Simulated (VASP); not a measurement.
# LuSe2 (Fm-3m) in VASP: single point with PBEsol

Aim: the single point of LuSe2 with PBEsol.

Everything below comes from runs of VASP 6.6.1. Logs are shortened: lines on timing, memory, paths and dates and some standing lists are left out, and cuts for length are marked.

## (1) The cell of the first run

The structure is cubic, space group Fm-3m (No. 225). Conventional cell: a = 6.651 Å, b = 6.651 Å, c = 6.651 Å, α = 90.00°, β = 90.00°, γ = 90.00°. Lu (site symmetry m-3m) has 8 Se at 2.88 Å within 3.8 Å. Within 3.8 Å of Se (site symmetry -43m) lie 4 Lu at 2.88 Å and 6 Se at 3.33 Å.

## (2) Single point, PBEsol (24.52 Å³/atom)

The input, INCAR:

```
SYSTEM = LuSe2
ALGO = Normal ; EDIFF = 1E-6
ENCUT = 520 ; GGA = PS
ISIF = 2 ; ISMEAR = 0
LASPH = .True. ; LCHARG = .True.
LELF = .True. ; LREAL = .False.
LVHAR = .True. ; LWAVE = .False.
NBANDS = 26 ; NELM = 80
PREC = Accurate ; SIGMA = 0.05
```

The input, KPOINTS:

```
k-points
0
Gamma
  10 10 10
  0 0 0
```

The input, POSCAR:

```
LuSe2
1.0
    0.0000000000      3.3254362074      3.3254362074
    3.3254362074      0.0000000000      3.3254362074
    3.3254362074      3.3254362074      0.0000000000
Lu Se
1 2
Direct
    0.0000000000      0.0000000000      0.0000000000
    0.2500000000      0.2500000000      0.2500000000
    0.7500000000      0.7500000000      0.7500000000
```

Potentials or basis: VASP PAW PBE potentials, release 64 (Lu, Se).

The run is started by

```sh
> cat potpaw_PBE.64/Lu/POTCAR potpaw_PBE.64/Se/POTCAR > POTCAR
> mpirun -np 1 vasp_std > vasp.out
```

OUTCAR:

```text
SYSTEM = LuSe2
   EDIFF = 1E-6
   ENCUT = 520
   GGA = PS
   ISIF = 2
   ISMEAR = 0
   LASPH = .True.
   LREAL = .False.
   NELM = 80
   PREC = Accurate

 ion  position               nearest neighbor table
   1  0.000  0.000  0.000-   3 2.88   3 2.88   3 2.88   2 2.88   3 2.88   2 2.88   2 2.88   2 2.88

   2  0.250  0.250  0.250-   1 2.88   1 2.88   1 2.88   1 2.88
   3  0.750  0.750  0.750-   1 2.88   1 2.88   1 2.88   1 2.88

  LATTYP: Found a face centered cubic cell.
 ALAT       =     6.6508724148

  Lattice vectors:

 A1 = (   0.0000000000,   3.3254362074,   3.3254362074)
 A2 = (   3.3254362074,   0.0000000000,   3.3254362074)
 A3 = (   3.3254362074,   3.3254362074,   0.0000000000)

Analysis of symmetry for initial positions (statically):
=====================================================================
 Subroutine PRICEL returns:
 Original cell was already a primitive cell.

 Routine SETGRP: Setting up the symmetry group for a
 face centered cubic supercell.

 Subroutine GETGRP returns: Found 48 space group operations
 (whereof 48 operations were pure point group operations)
 out of a pool of 48 trial point group operations.

The static configuration has the point symmetry O_h .

Analysis of symmetry for dynamics (positions and initial velocities):
=====================================================================
 Subroutine PRICEL returns:
 Original cell was already a primitive cell.

 Routine SETGRP: Setting up the symmetry group for a
 face centered cubic supercell.

 Subroutine GETGRP returns: Found 48 space group operations
 (whereof 48 operations were pure point group operations)
 out of a pool of 48 trial point group operations.

The dynamic configuration has the point symmetry O_h .

 Subroutine INISYM returns: Found 48 space group operations
 (whereof 48 operations are pure point group operations),
 and found     1 'primitive' translations

----------------------------------------------------------------------------------------

                                     Primitive cell

  volume of cell :      73.5488

  direct lattice vectors                    reciprocal lattice vectors
     0.000000000  3.325436207  3.325436207    -0.150356215  0.150356215  0.150356215
     3.325436207  0.000000000  3.325436207     0.150356215 -0.150356215  0.150356215
     3.325436207  3.325436207  0.000000000     0.150356215  0.150356215 -0.150356215

  length of vectors
     4.702876985  4.702876985  4.702876985     0.260424603  0.260424603  0.260424603

  position of ions in fractional coordinates (direct lattice)
     0.000000000  0.000000000  0.000000000
     0.250000000  0.250000000  0.250000000
     0.750000000  0.750000000  0.750000000

  ion indices of the primitive-cell ions
   primitive index   ion index
                 1           1
                 2           2
                 3           3

----------------------------------------------------------------------------------------

 KPOINTS: k-points

Automatic generation of k-mesh.
 Grid dimensions read from file:
 generate k-points for:   10   10   10

 Generating k-lattice:

  Cartesian coordinates                     Fractional coordinates (reciprocal lattice)
    -0.015035621  0.015035621  0.015035621     0.100000000  0.000000000  0.000000000
     0.015035621 -0.015035621  0.015035621     0.000000000  0.100000000  0.000000000
     0.015035621  0.015035621 -0.015035621     0.000000000  0.000000000  0.100000000

  Length of vectors
     0.026042460  0.026042460  0.026042460

  Shift w.r.t. Gamma in fractional coordinates (k-lattice)
     0.000000000  0.000000000  0.000000000

 Subroutine IBZKPT returns following result:
 ===========================================

 Found     47 irreducible k-points:

 Following reciprocal coordinates:
            Coordinates               Weight
  0.000000  0.000000  0.000000      1.000000
  0.100000  0.000000  0.000000      8.000000
  0.200000  0.000000  0.000000      8.000000
  0.300000  0.000000  0.000000      8.000000
  0.400000  0.000000  0.000000      8.000000
  0.500000  0.000000  0.000000      4.000000
[... 16 lines left out ...]
  0.300000  0.300000  0.000000      6.000000
  0.400000  0.300000  0.000000     24.000000
 [... further k-points ...]
   k-points           NKPTS =     47   k-points in BZ     NKDIM =     47   number of bands    NBANDS=     26
   number of dos      NEDOS =    301   number of ions     NIONS =      3
   total plane-waves  NPLWV =  46656
   dimension x,y,z NGX =    36 NGY =   36 NGZ =   36
   dimension x,y,z NGXF=    72 NGYF=   72 NGZF=   72
   ions per type =               1   2
   NGX,Y,Z   is equivalent  to a cutoff of  12.73, 12.73, 12.73 a.u.
   NGXF,Y,Z  is equivalent  to a cutoff of  25.45, 25.45, 25.45 a.u.
 SYSTEM =  LuSe2
   PREC   = accura    normal or accurate (medium, high low for compatibility)
   ISTART =      0    job   : 0-new  1-cont  2-samecut
   ICHARG =      2    charge: 1-file 2-atom 10-const
   ISPIN  =      1    spin polarized calculation?
   LNONCOLLINEAR =      F non collinear calculations
   LSORBIT =      F    spin-orbit coupling
   LASPH  =      T    aspherical Exc in radial PAW
   ENCUT  =  520.0 eV  38.22 Ry    6.18 a.u.   8.74  8.74  8.74*2*pi/ulx,y,z
   NELM   =     80;   NELMIN=  2; NELMDL= -5     # of ELM steps
   EDIFF  = 0.1E-05   stopping-criterion for ELM
   LREAL  =      F    real-space projection
   EDIFFG = 0.1E-04   stopping-criterion for IOM
   NSW    =      0    number of steps for IOM
   IBRION =     -1    ionic relax: 0-MD 1-quasi-New 2-CG
   NFREE  =      0    steps in history (QN), initial steepest desc. (CG)
   ISIF   =      2    stress and relaxation
   ISYM   =      2    0-nonsym 1-usesym 2-fastsym
   POTIM  = 0.5000    time-step for ionic-motion
   TEBEG  =    0.0;   TEEND  =   0.0 temperature during run
   PSTRESS=    0.0 pullay stress
   NELECT =      37.0000    total number of electrons
   NUPDOWN=      -1.0000    fix difference up-down
   EMIN   =  10.00;   EMAX   =-10.00  energy-range for DOS
   EFERMI =   0.00;   METHOD = LEGACY
   ISMEAR =     0;   SIGMA  =   0.05  broadening in eV -4-tet -1-fermi 0-gaus
   EFERMI_NEDOS =   21; number of points for ismear=-14 and -15
   IALGO  =     38    algorithm
   IMIX   =      4    mixing-type and parameters
     AMIX     =   0.40;   BMIX     =  1.00
     AMIX_MAG =   1.60;   BMIX_MAG =  1.00
  volume/ion in A,a.u.               =      24.52       165.44
  Fermi-wavevector in a.u.,A,eV,Ry     =   1.302017  2.460456 23.065267  1.695249
  Thomas-Fermi vector in A             =   2.433113
   LORBIT       =      0    0 simple, 1 ext, 2 COOP (PROOUT), +10 PAW based schemes
   GGA     = PS    functional components
   LHFCALC =     F    Hartree Fock is set to
   AEXX    =    0.0000 exact exchange contribution
   IVDW    =     0    specifies the selected vdW correction
   LEPSILON=     F    determine dielectric tensor
   LRPA    =     F    only Hartree local field effects (RPA)
 non-spin polarized calculation
 Gauss-broadening in eV      SIGMA  =   0.05
  energy-cutoff  :      520.00
  volume of cell :       73.55
 maximum number of plane-waves:      2006
   NGX = 17   NGY = 17   NGZ = 17

 number of electron      36.9999990 magnetization

 Free energy of the ion-electron system (eV)
  ---------------------------------------------------
  ext. energy  EPLUGINS =         0.00000000
  ---------------------------------------------------
  free energy    TOTEN  =       -16.36316581 eV

  energy without entropy =      -16.36088007  energy(sigma->0) =      -16.36202294

 E-fermi :   2.8034     XC(G=0): -10.1565

 val. band max:        2.7662549681   @ k =   0.3000   0.3000   0.0000
 cond. band min:       2.8055939392   @ k =  -0.3000   0.2000   0.0000
 fundamental gap:      0.0393389712
 Fermi energy:         2.8033844591

 k-point     1 :       0.0000    0.0000    0.0000
  band No.  band energies     occupation
      1     -52.9647      2.00000
      2     -23.6351      2.00000
      3     -23.6351      2.00000
      4     -23.6351      2.00000
      5     -10.7467      2.00000
      6      -8.0554      2.00000
[... 18 lines left out ...]
     25       8.3300      0.00000
     26      10.2205      0.00000

 k-point     2 :       0.1000    0.0000    0.0000
  band No.  band energies     occupation
      1     -52.9647      2.00000
      2     -23.6387      2.00000
      3     -23.6356      2.00000
      4     -23.6356      2.00000
      5     -10.6752      2.00000
      6      -8.1434      2.00000
[... 18 lines left out ...]
     25       8.3471      0.00000
     26      10.3113      0.00000

 k-point     3 :       0.2000    0.0000    0.0000
  band No.  band energies     occupation
      1     -52.9646      2.00000
      2     -23.6481      2.00000
      3     -23.6368      2.00000
      4     -23.6368      2.00000
      5     -10.4723      2.00000
      6      -8.3747      2.00000
[... 18 lines left out ...]
     25       8.5207      0.00000
     26      10.5854      0.00000

 k-point     4 :       0.3000    0.0000    0.0000
  band No.  band energies     occupation
      1     -52.9645      2.00000
      2     -23.6597      2.00000
      3     -23.6383      2.00000
      4     -23.6383      2.00000
      5     -10.1714      2.00000
      6      -8.6838      2.00000
[... 18 lines left out ...]
     25       9.3841      0.00000
     26      10.8273      0.00000

 k-point     5 :       0.4000    0.0000    0.0000
  band No.  band energies     occupation
      1     -52.9644      2.00000
      2     -23.6690      2.00000
      3     -23.6396      2.00000
      4     -23.6396      2.00000
      5      -9.8252      2.00000
      6      -9.0164      2.00000
[... 18 lines left out ...]
     25       9.9336      0.00000
     26      10.2635      0.00000

 k-point     6 :       0.5000    0.0000    0.0000
  band No.  band energies     occupation
      1     -52.9643      2.00000
      2     -23.6726      2.00000
      3     -23.6401      2.00000
      4     -23.6401      2.00000
      5      -9.5772      2.00000
      6      -9.2546      2.00000
[... 427 lines left out ...]
 k-point    21 :      -0.3000    0.2000    0.0000
  band No.  band energies     occupation
      1     -52.9643      2.00000
      2     -23.6636      2.00000
      3     -23.6491      2.00000
      4     -23.6401      2.00000
      5      -9.7784      2.00000
      6      -8.9878      2.00000
[... 18 lines left out ...]
     25       9.2115      0.00000
     26      11.0660      0.00000

 k-point    22 :      -0.2000    0.2000    0.0000
  band No.  band energies     occupation
      1     -52.9644      2.00000
      2     -23.6580      2.00000
      3     -23.6451      2.00000
      4     -23.6383      2.00000
      5     -10.0791      2.00000
      6      -8.7384      2.00000
[... 18 lines left out ...]
     25       9.4504      0.00000
     26      10.4706      0.00000

 k-point    23 :       0.3000    0.3000    0.0000
  band No.  band energies     occupation
      1     -52.9644      2.00000
      2     -23.6613      2.00000
      3     -23.6427      2.00000
      4     -23.6427      2.00000
      5     -10.0131      2.00000
      6      -8.7297      2.00000
[... 18 lines left out ...]
     25       9.2562      0.00000
     26      10.2631      0.00000

 k-point    24 :       0.4000    0.3000    0.0000
  band No.  band energies     occupation
      1     -52.9643      2.00000
      2     -23.6665      2.00000
      3     -23.6454      2.00000
      4     -23.6441      2.00000
      5      -9.7954      2.00000
      6      -8.8819      2.00000
[... 18 lines left out ...]
     25       9.3518      0.00000
     26      10.4748      0.00000

 [... further k-points ...]
[... 5 lines left out ...]
  --------------------------------------------------------------------------------------
  -------------------------------------------------------------------------------------
  Total        0.1221066      0.1221066      0.1221066      0.0000000      0.0000000     -0.0000000
  in kB        2.6599516      2.6599516      2.6599516      0.0000000      0.0000000     -0.0000000
  external PRESSURE =       2.6599516 kB  Pullay stress =       0.0000000 kB

 VOLUME and BASIS-vectors are now :
 -----------------------------------------------------------------------------
  energy-cutoff  :      520.00
  volume of cell :       73.55
      direct lattice vectors                 reciprocal lattice vectors
     0.000000000  3.325436207  3.325436207    -0.150356215  0.150356215  0.150356215
     3.325436207  0.000000000  3.325436207     0.150356215 -0.150356215  0.150356215
     3.325436207  3.325436207  0.000000000     0.150356215  0.150356215 -0.150356215

 POSITION                                       TOTAL-FORCE (eV/Angst)
 -----------------------------------------------------------------------------------
      0.00000      0.00000      0.00000         0.000000      0.000000      0.000000
      1.66272      1.66272      1.66272        -0.000000     -0.000000      0.000000
      4.98815      4.98815      4.98815         0.000000      0.000000     -0.000000
 -----------------------------------------------------------------------------------
    total drift:                               -0.000000      0.000000      0.000000

  FREE ENERGIE OF THE ION-ELECTRON SYSTEM (eV)
  ---------------------------------------------------
  free  energy   TOTEN  =       -16.3631658051 eV

  energy  without entropy=      -16.3608800711  energy(sigma->0) =      -16.36202294
```

Run time: 79 s. Hardware: 1 thread of Intel Xeon Platinum 8488C (Sapphire Rapids), shared host; peak memory 0.25 GiB.

What came out:

```
Free energy            : -16.3632 eV
Pressure               : 0.3 GPa
Band gap on the k mesh : zero (an odd number of electrons rules out a gap without spin polarisation)
```

Levels at points of the mesh, in eV from the Fermi level:
```
           k point  band 14  band 15  band 16  band 17  band 18  band 19  band 20  band 21  band 22  band 23
(0.00, 0.00, 0.00)    -3.71    -3.71    -3.71     0.19     0.19     0.19     2.39     2.39     4.04     5.53
(0.50, 0.00, 0.00)    -2.86    -2.86    -2.79    -2.00    -1.67    -1.67     3.06     3.06     4.59     6.71
(0.50, 0.50, 0.00)    -4.45    -3.35    -3.35    -0.36    -0.36     1.36     1.49     3.78     4.61     5.57
```

Caveat: the PAW data sets were made with another functional, which shifts forces and pressure a little; spin-orbit coupling is left out, which moves the levels of the heavy elements.
